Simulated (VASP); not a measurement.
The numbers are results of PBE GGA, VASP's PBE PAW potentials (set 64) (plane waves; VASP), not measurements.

VASP input:

### POSCAR
```
Cu16HO
1
    5.1357214723     0.0000000000     0.0000000000
    2.5678602332     4.4476652414    -0.0000000000
   -0.0000000000    -0.0000000000    20.3733409520
Cu O H
16 1 1
Direct
  0.0000000000   1.0000000000   0.3474549564
  0.5002378452   0.9995243095   0.3472662072
  0.9995243095   0.5002378452   0.3472662072
  0.5002378452   0.5002378452   0.3472662072
  0.1664301454   0.1664301454   0.4494972133
  0.6671407091   0.1664301454   0.4494972133
  0.1664301454   0.6671407091   0.4494972133
  0.6666670000   0.6666670000   0.4501618987
  0.8349883644   0.3300222712   0.5522900523
  0.3333330000   0.3333330000   0.5509659167
  0.8349883644   0.8349883644   0.5522900523
  0.3300222712   0.8349883644   0.5522900523
  0.0000000000   1.0000000000   0.6577220051
  0.4997589756   0.0004820488   0.6519466443
  0.0004820488   0.4997589756   0.6519466443
  0.4997589756   0.4997589756   0.6519466443
  0.0000000000   1.0000000000   0.7479513046
  0.0000000000   1.0000000000   0.7953955675
```

### INCAR
```
SYSTEM = Cu16HO
PREC = Normal
ENCUT = 400
EDIFF = 1E-5
NELM = 100
ALGO = Normal
LREAL = .FALSE.
LASPH = .TRUE.
ISMEAR = 1
SIGMA = 0.1
GGA = PE
LMAXMIX = 4
LWAVE = .TRUE.
LCHARG = .FALSE.
NELMIN = 4
LDIPOL = .TRUE.
IDIPOL = 3
DIPOL = 0.5 0.5 0.5
IBRION = 2
ISIF = 2
NSW = 120
EDIFFG = -0.03
```

### KPOINTS
```
Automatic mesh
0
Gamma
6 6 1
0 0 0
```

POTCAR, in this order: Cu O H (PBE.64 set). Program: vasp_std.

The run wrote:

### OUTCAR
```
 ion  position               nearest neighbor table
   1  0.000  0.000  0.347-   7 2.55   6 2.55   5 2.55   3 2.57   3 2.57   2 2.57   2 2.57   4 2.57
                             4 2.57
   2  0.500  1.000  0.347-   5 2.56   6 2.56   4 2.56   3 2.56   8 2.57   1 2.57   1 2.57   4 2.57
                             3 2.57
   3  1.000  0.500  0.347-   5 2.56   7 2.56   4 2.56   2 2.56   8 2.57   1 2.57   1 2.57   4 2.57
                             2 2.57
   4  0.500  0.500  0.347-   6 2.56   7 2.56   2 2.56   3 2.56   8 2.57   1 2.57   1 2.57   2 2.57
                             3 2.57
   5  0.166  0.166  0.449-  10 2.55   1 2.55   3 2.56   2 2.56  12 2.56   9 2.56   7 2.56   6 2.56
                             8 2.57   8 2.57   7 2.57   6 2.57
   6  0.667  0.166  0.449-  10 2.55   1 2.55   4 2.56   2 2.56   9 2.56  11 2.56   5 2.56   7 2.56
                             8 2.57   8 2.57   5 2.57   7 2.57
   7  0.166  0.667  0.449-  10 2.55   1 2.55   4 2.56   3 2.56  12 2.56  11 2.56   5 2.56   6 2.56
                             8 2.57   8 2.57   5 2.57   6 2.57
   8  0.667  0.667  0.450-  11 2.56   9 2.56  12 2.56   2 2.57   3 2.57   4 2.57   6 2.57   6 2.57
                             7 2.57   7 2.57   5 2.57   5 2.57
   9  0.835  0.330  0.552-  16 2.52  15 2.52  11 2.54  12 2.54   6 2.56   5 2.56   8 2.56  10 2.57
                            10 2.57  11 2.59  12 2.59  13 2.60
  10  0.333  0.333  0.551-  14 2.53  15 2.53  16 2.53   5 2.55   7 2.55   6 2.55  12 2.57  12 2.57
                             9 2.57   9 2.57  11 2.57  11 2.57
  11  0.835  0.835  0.552-  15 2.52  14 2.52   9 2.54  12 2.54   6 2.56   7 2.56   8 2.56  10 2.57
                            10 2.57   9 2.59  12 2.59  13 2.60
  12  0.330  0.835  0.552-  16 2.52  14 2.52  11 2.54   9 2.54   7 2.56   5 2.56   8 2.56  10 2.57
                            10 2.57  11 2.59   9 2.59  13 2.60
  13  0.000  0.000  0.658-  17 1.84  15 2.57  15 2.57  14 2.57  14 2.57  16 2.57  16 2.57   9 2.60
                            12 2.60  11 2.60
  14  0.500  0.000  0.652-  11 2.52  12 2.52  10 2.53  16 2.56  15 2.56  13 2.57  13 2.57  16 2.57
                            15 2.57
  15  0.000  0.500  0.652-  11 2.52   9 2.52  10 2.53  16 2.56  14 2.56  13 2.57  13 2.57  16 2.57
                            14 2.57
  16  0.500  0.500  0.652-  12 2.52   9 2.52  10 2.53  14 2.56  15 2.56  13 2.57  13 2.57  14 2.57
                            15 2.57
  17  0.000  0.000  0.748-  18 0.97  13 1.84
  18  0.000  0.000  0.795-  17 0.97
  LATTYP: Found a hexagonal cell.
 ALAT       =     5.1357212032
 C/A-ratio  =     3.9669873317
 Subroutine PRICEL returns:
 Original cell was already a primitive cell.
...
```

**OSZICAR**
```
...
DAV:  18    -0.657729072110E+02    0.52350E-03   -0.94980E-03  2532   0.810E-01    0.139E-01
DAV:  19    -0.657730587755E+02   -0.15156E-03   -0.24864E-03  2287   0.558E-01    0.158E-01
DAV:  20    -0.657727825202E+02    0.27626E-03   -0.81026E-04  2316   0.275E-01    0.638E-02
DAV:  21    -0.657731012108E+02   -0.31869E-03   -0.83644E-04  2106   0.184E-01    0.326E-02
DAV:  22    -0.657734694124E+02   -0.36820E-03   -0.23607E-04  1860   0.306E-01    0.410E-02
DAV:  23    -0.657736329010E+02   -0.16349E-03   -0.11636E-04  1844   0.162E-01    0.308E-02
DAV:  24    -0.657739197530E+02   -0.28685E-03   -0.77955E-05  1679   0.148E-01    0.192E-02
DAV:  25    -0.657740873531E+02   -0.16760E-03   -0.25998E-05  1119   0.542E-02    0.200E-02
DAV:  26    -0.657741947580E+02   -0.10740E-03   -0.28230E-05  1122   0.607E-02    0.121E-02
DAV:  27    -0.657742635068E+02   -0.68749E-04   -0.27026E-05  1210   0.472E-02    0.116E-02
DAV:  28    -0.657743088238E+02   -0.45317E-04   -0.88685E-06  1037   0.646E-02    0.257E-03
DAV:  29    -0.657743264138E+02   -0.17590E-04   -0.76394E-06  1013   0.180E-02    0.412E-03
DAV:  30    -0.657743290081E+02   -0.25944E-05   -0.33178E-06   960   0.197E-02
   1 F= -.65774329E+02 E0= -.65768466E+02  d E =-.657743E+02
       N       E                     dE             d eps       ncg     rms          rms(c)
DAV:   1    -0.657741580779E+02    0.16834E-03   -0.86625E-02  1585   0.924E-01    0.673E-02
DAV:   2    -0.657744219848E+02   -0.26391E-03   -0.38007E-03  2615   0.559E-01    0.718E-02
DAV:   3    -0.657744074233E+02    0.14562E-04   -0.33443E-03  2535   0.110E+00    0.606E-02
DAV:   4    -0.657743073754E+02    0.10005E-03   -0.90289E-04  2236   0.663E-01    0.213E-02
DAV:   5    -0.657743105485E+02   -0.31731E-05   -0.77961E-05  1916   0.157E-01
   2 F= -.65774311E+02 E0= -.65768482E+02  d E =0.184596E-04
       N       E                     dE             d eps       ncg     rms          rms(c)
DAV:   1    -0.657743610573E+02   -0.53682E-04   -0.23626E-02  1572   0.505E-01    0.349E-02
DAV:   2    -0.657744584585E+02   -0.97401E-04   -0.13624E-03  1991   0.421E-01    0.435E-02
DAV:   3    -0.657744315688E+02    0.26890E-04   -0.13417E-03  2559   0.701E-01    0.324E-02
DAV:   4    -0.657744053384E+02    0.26230E-04   -0.22660E-04  1740   0.327E-01    0.929E-03
DAV:   5    -0.657744087118E+02   -0.33734E-05   -0.43114E-05  1317   0.622E-02
   3 F= -.65774409E+02 E0= -.65768563E+02  d E =-.797037E-04
       N       E                     dE             d eps       ncg     rms          rms(c)
DAV:   1    -0.657744758328E+02   -0.70494E-04   -0.14139E-02  1567   0.398E-01    0.129E-02
DAV:   2    -0.657745052330E+02   -0.29400E-04   -0.30167E-04  2276   0.136E-01    0.121E-02
DAV:   3    -0.657745060695E+02   -0.83644E-06   -0.48415E-05  1020   0.166E-01    0.969E-03
DAV:   4    -0.657745043313E+02    0.17382E-05   -0.29242E-05   972   0.113E-01
   4 F= -.65774504E+02 E0= -.65768674E+02  d E =-.956195E-04
       N       E                     dE             d eps       ncg     rms          rms(c)
DAV:   1    -0.657744949588E+02    0.11111E-04   -0.12749E-01  1567   0.118E+00    0.353E-02
DAV:   2    -0.657747370965E+02   -0.24214E-03   -0.25355E-03  2199   0.307E-01    0.300E-02
DAV:   3    -0.657747324730E+02    0.46235E-05   -0.86723E-05  1643   0.190E-01    0.229E-02
DAV:   4    -0.657747287863E+02    0.36867E-05   -0.22694E-05   976   0.146E-01
   5 F= -.65774729E+02 E0= -.65768930E+02  d E =-.320075E-03
       N       E                     dE             d eps       ncg     rms          rms(c)
DAV:   1    -0.657739859071E+02    0.74657E-03   -0.50916E-01  1562   0.236E+00    0.692E-02
DAV:   2    -0.657749378107E+02   -0.95190E-03   -0.99960E-03  2233   0.605E-01    0.569E-02
DAV:   3    -0.657749651061E+02   -0.27295E-04   -0.10352E-03  1738   0.668E-01    0.604E-02
DAV:   4    -0.657749140434E+02    0.51063E-04   -0.61279E-04  1759   0.548E-01    0.347E-02
DAV:   5    -0.657749157113E+02   -0.16679E-05   -0.23551E-04  1562   0.361E-01    0.298E-02
DAV:   6    -0.657749078230E+02    0.78884E-05   -0.20204E-04  2256   0.287E-01    0.128E-02
DAV:   7    -0.657749078387E+02   -0.15789E-07   -0.25771E-05  1068   0.918E-02
   6 F= -.65774908E+02 E0= -.65769196E+02  d E =-.499127E-03
       N       E                     dE             d eps       ncg     rms          rms(c)
DAV:   1    -0.657749035591E+02    0.42639E-05   -0.45115E-02  1679   0.709E-01    0.494E-02
DAV:   2    -0.657750528860E+02   -0.14933E-03   -0.22001E-03  2839   0.613E-01    0.682E-02
DAV:   3    -0.657749709200E+02    0.81966E-04   -0.22483E-03  2631   0.928E-01    0.394E-02
DAV:   4    -0.657749384554E+02    0.32465E-04   -0.40241E-04  2148   0.445E-01    0.179E-02
DAV:   5    -0.657749415016E+02   -0.30462E-05   -0.53834E-05  1482   0.140E-01
   7 F= -.65774942E+02 E0= -.65769240E+02  d E =-.336628E-04
       N       E                     dE             d eps       ncg     rms          rms(c)
DAV:   1    -0.657750010820E+02   -0.62627E-04   -0.89771E-03  1645   0.350E-01    0.225E-02
DAV:   2    -0.657750369349E+02   -0.35853E-04   -0.56751E-04  1564   0.341E-01    0.348E-02
DAV:   3    -0.657750096586E+02    0.27276E-04   -0.61666E-04  2098   0.487E-01    0.184E-02
DAV:   4    -0.657750038904E+02    0.57682E-05   -0.79986E-05  1148   0.197E-01
   8 F= -.65775004E+02 E0= -.65769298E+02  d E =-.960517E-04
       N       E                     dE             d eps       ncg     rms          rms(c)
DAV:   1    -0.657750802530E+02   -0.70594E-04   -0.62472E-02  1544   0.831E-01    0.279E-02
DAV:   2    -0.657752096401E+02   -0.12939E-03   -0.13657E-03  2186   0.213E-01    0.212E-02
DAV:   3    -0.657752083434E+02    0.12967E-05   -0.70284E-05  1442   0.154E-01    0.190E-02
DAV:   4    -0.657752060093E+02    0.23340E-05   -0.62791E-05   988   0.177E-01
   9 F= -.65775206E+02 E0= -.65769509E+02  d E =-.202119E-03
       N       E                     dE             d eps       ncg     rms          rms(c)
DAV:   1    -0.657751957868E+02    0.12557E-04   -0.79554E-02  1549   0.953E-01    0.359E-02
DAV:   2    -0.657753648686E+02   -0.16908E-03   -0.19262E-03  2532   0.413E-01    0.367E-02
DAV:   3    -0.657753564872E+02    0.83814E-05   -0.83803E-04  2095   0.584E-01    0.340E-02
DAV:   4    -0.657753407791E+02    0.15708E-04   -0.13935E-04  1708   0.257E-01    0.166E-02
DAV:   5    -0.657753440635E+02   -0.32844E-05   -0.55503E-05  1394   0.696E-02
  10 F= -.65775344E+02 E0= -.65769651E+02  d E =-.340173E-03
       N       E                     dE             d eps       ncg     rms          rms(c)
DAV:   1    -0.657747380926E+02    0.60269E-03   -0.31669E-01  1544   0.189E+00    0.648E-02
DAV:   2    -0.657753859204E+02   -0.64783E-03   -0.68645E-03  2207   0.537E-01    0.547E-02
DAV:   3    -0.657753840042E+02    0.19163E-05   -0.48569E-04  1662   0.457E-01    0.451E-02
DAV:   4    -0.657753715390E+02    0.12465E-04   -0.21972E-04  1748   0.338E-01    0.304E-02
DAV:   5    -0.657753896216E+02   -0.18083E-04   -0.41905E-04  1644   0.471E-01    0.327E-02
DAV:   6    -0.657753646018E+02    0.25020E-04   -0.31967E-04  1159   0.338E-01    0.107E-02
DAV:   7    -0.657753654051E+02   -0.80329E-06   -0.58287E-05  1399   0.820E-02
  11 F= -.65775365E+02 E0= -.65769706E+02  d E =-.361515E-03
       N       E                     dE             d eps       ncg     rms          rms(c)
DAV:   1    -0.657752899602E+02    0.74642E-04   -0.60800E-02  1544   0.821E-01    0.294E-02
DAV:   2    -0.657754112251E+02   -0.12126E-03   -0.13126E-03  2230   0.281E-01    0.297E-02
DAV:   3    -0.657754059343E+02    0.52908E-05   -0.10669E-04  1643   0.229E-01    0.200E-02
DAV:   4    -0.657754027072E+02    0.32270E-05   -0.29682E-05  1076   0.125E-01
  12 F= -.65775403E+02 E0= -.65769730E+02  d E =-.398817E-03
```

OUTCAR:
```
------------------------ aborting loop because EDIFF is reached ----------------------------------------
  FORCE on cell =-STRESS in cart. coord.  units (eV):
  Direction    XX          YY          ZZ          XY          YZ          ZX
  --------------------------------------------------------------------------------------
  Total       -4.1482306     -4.1482306     -1.6049926      0.0000005     -0.0000000      0.0000000
  in kB      -14.2816263    -14.2816262     -5.5257064      0.0000016     -0.0000000      0.0000000
  external PRESSURE =     -11.3629863 kB  Pullay stress =       0.0000000 kB
  volume of cell :      465.37
      direct lattice vectors                 reciprocal lattice vectors
     5.135721472  0.000000000  0.000000000     0.194714609 -0.112418511  0.000000000
     2.567860233  4.447665241  0.000000000     0.000000000  0.224837065  0.000000000
     0.000000000  0.000000000 20.373340952     0.000000000  0.000000000  0.049083751
 POSITION                                       TOTAL-FORCE (eV/Angst)
 -----------------------------------------------------------------------------------
      0.00000      0.00000      7.08453         0.000000     -0.000000      0.010847
      5.13572      4.44606      7.08359        -0.000000      0.000327      0.004399
      6.41826      2.22463      7.08359         0.000283     -0.000163      0.004399
      3.85318      2.22463      7.08359        -0.000283     -0.000163      0.004399
      1.28250      0.74045      9.16191         0.005194      0.002999     -0.003604
      3.85323      0.74045      9.16191        -0.005194      0.002999     -0.003604
      2.56786      2.96677      9.16191         0.000000     -0.005997     -0.003604
      5.13572      2.96511      9.17123         0.000000     -0.000000      0.000874
      5.13572      1.46841     11.24862        -0.000000      0.002323      0.011159
      2.56786      1.48255     11.23053         0.000000     -0.000000     -0.002911
      6.43190      3.71346     11.24862        -0.002011     -0.001161      0.011159
      3.83954      3.71346     11.24862         0.002011     -0.001161      0.011159
      0.00000      0.00000     13.38876         0.000000     -0.000000     -0.028987
      2.56786      0.00002     13.28096        -0.000000      0.003083     -0.003678
      1.28395      2.22382     13.28096         0.002670     -0.001541     -0.003678
      3.85177      2.22382     13.28096        -0.002670     -0.001541     -0.003678
      0.00000      0.00000     15.22632         0.000000     -0.000000     -0.021669
      0.00000      0.00000     16.19284         0.000000     -0.000000      0.017017
 -----------------------------------------------------------------------------------
    total drift:                               -0.000065     -0.000037     -0.016693
  FREE ENERGIE OF THE ION-ELECTRON SYSTEM (eV)
  ---------------------------------------------------
  free  energy   TOTEN  =       -65.7754027072 eV

  energy  without entropy=      -65.7583838105  energy(sigma->0) =      -65.76972974

 reached required accuracy - stopping structural energy minimisation
```
(Selected blocks of OUTCAR.)

### CONTCAR
```
Cu16HO
   1.00000000000000
     5.1357214723000002    0.0000000000000000    0.0000000000000000
     2.5678602331999998    4.4476652414000002    0.0000000000000000
     0.0000000000000000    0.0000000000000000   20.3733409519999995
  Cu              O               H
    16     1     1
Direct
     0.0000000000000000    0.0000000000000000    0.3477354419061376
     0.5001799931378915    0.9996400136242150    0.3476891198279199
     0.9996400136242150    0.5001799931378915    0.3476891198279199
     0.5001799931378915    0.5001799931378915    0.3476891198279199
     0.1664806937258786    0.1664806937258786    0.4497007659682761
     0.6670396124482454    0.1664806937258786    0.4497007659682761
     0.1664806937258786    0.6670396124482454    0.4497007659682761
     0.6666669999999968    0.6666669999999968    0.4501581823831827
     0.8349233600232188    0.3301522799535581    0.5521243863632745
     0.3333330000000032    0.3333330000000032    0.5512367543384081
     0.8349233600232188    0.8349233600232188    0.5521243863632745
     0.3301522799535581    0.8349233600232188    0.5521243863632745
     0.0000000000000000    0.0000000000000000    0.6571703370267257
     0.4999973285469600    0.0000053429060869    0.6518794216043176
     0.0000053429060869    0.4999973285469600    0.6518794216043176
     0.4999973285469600    0.4999973285469600    0.6518794216043176
     0.0000000000000000    0.0000000000000000    0.7473648549493799
     0.0000000000000000    0.0000000000000000    0.7948053484048023
```

The cell is held fixed (ISIF = 2): only the atoms relax. The printed stress is no measure of the slab's strain: it holds an artefact of the finite plane-wave basis (Pulay stress), which the zero under "Pullay stress" doesn't rule out. Along the surface normal, where vacuum leaves the slab free to relax, the true stress should be near zero.

The cell is a thin slab with vacuum, built from Cu (fcc): (111) face, OH adsorbed upright on top of a Cu atom. The threefold symmetry of this start leaves no sideways force on O or H, so the run can't tilt the OH or move it to another site. That it converged doesn't show that this is a minimum or the preferred site.
